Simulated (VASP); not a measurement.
Here is the system:

```cif
data_Hg4Se4
_chemical_formula_sum 'Hg4 Se4'
_space_group_name_H-M_alt 'F-43m'
_space_group_IT_number 216
_space_group_name_Hall 'F -4 2 3'
_cell_length_a 6.26930
_cell_length_b 6.26930
_cell_length_c 6.26930
_cell_angle_alpha 90.000
_cell_angle_beta 90.000
_cell_angle_gamma 90.000
loop_
_atom_site_label
_atom_site_type_symbol
_atom_site_symmetry_multiplicity
_atom_site_Wyckoff_symbol
_atom_site_fract_x
_atom_site_fract_y
_atom_site_fract_z
_atom_site_occupancy
Hg1 Hg 4 a 0.00000 0.00000 0.00000 1
Se1 Se 4 d 0.75000 0.75000 0.75000 1
```
(The calculation used a cell of 2 atoms; values per cell refer to that cell.)

Computed with PBE GGA, VASP's PBE PAW potentials (set 64) (plane waves; VASP). Numerical set-up: 480 eV cut-off, 10×10×10 Γ-centred mesh, first-order Methfessel-Paxton smearing of 0.10 eV, potentials Hg Se.

Each relaxation starts from this cell; other phases were not tried.

Task: The cell is relaxed at 10 GPa. What happens?

Result: The volume per atom goes from 30.80 to 26.32 Å³ (-14.6 %), and the cell becomes a = b = c = 5.9489 Å, α = β = γ = 90.00°, space group F-43m.

Task: The cell is relaxed at 30 GPa. What happens?

Result: The volume per atom goes from 30.80 to 22.44 Å³ (-27.2 %), and the cell becomes a = 5.6410 Å, b = 5.6410 Å, c = 5.6410 Å, α = 90.00°, β = 90.00°, γ = 90.00°, space group F-43m.

Failed runs are left out, and for metals the shear rows, which the mesh's noise covers.

The compound is HgSe in the zinc blende structure.
